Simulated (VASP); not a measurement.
OSZICAR of a VASP run on Li2O (antifluorite):

**OSZICAR**
```
       N       E                     dE             d eps       ncg     rms          rms(c)
DAV:   1     0.432760740358E+02    0.43276E+02   -0.68743E+03   588   0.145E+03
DAV:   2    -0.106564976244E+02   -0.53933E+02   -0.50696E+02   682   0.247E+02
DAV:   3    -0.159903563639E+02   -0.53339E+01   -0.53159E+01  1012   0.639E+01
DAV:   4    -0.161256076807E+02   -0.13525E+00   -0.13513E+00   768   0.982E+00
DAV:   5    -0.161268005517E+02   -0.11929E-02   -0.11928E-02   874   0.805E-01    0.748E+00
DAV:   6    -0.143848625866E+02    0.17419E+01   -0.97101E+00   582   0.199E+01    0.289E+00
DAV:   7    -0.143513258520E+02    0.33537E-01   -0.23437E-01   668   0.414E+00    0.148E+00
DAV:   8    -0.143505753933E+02    0.75046E-03   -0.59699E-02   688   0.310E+00    0.359E-01
DAV:   9    -0.143494527985E+02    0.11226E-02   -0.71321E-03   728   0.800E-01    0.110E-01
DAV:  10    -0.143499534442E+02   -0.50065E-03   -0.10103E-03   628   0.269E-01    0.537E-02
DAV:  11    -0.143499336712E+02    0.19773E-04   -0.47414E-05   760   0.893E-02    0.113E-02
DAV:  12    -0.143499354751E+02   -0.18039E-05   -0.57235E-06   708   0.245E-02    0.215E-03
DAV:  13    -0.143499356936E+02   -0.21844E-06   -0.78184E-07   756   0.900E-03    0.935E-04
DAV:  14    -0.143499356449E+02    0.48667E-07   -0.26904E-08   494   0.200E-03
   1 F= -.14349936E+02 E0= -.14349936E+02  d E =-.244948E-17
```

Question: Which electronic solver shows in the log?

Answer: It is blocked Davidson (ALGO = Normal, or the opening steps of other solvers). The INCAR had ALGO = Normal.

Question: Can the final energy be trusted as converged?

Answer: The calculation finished and met its thresholds. It stopped with EDIFF = 1E-7, NELM = 100 (PBE GGA, plane waves, VASP's PBE PAW potentials (set 64)).

The compound is Li2O in the antifluorite structure. The cell was held fixed in this run, at a lattice constant where the PBE pressure is close to zero.
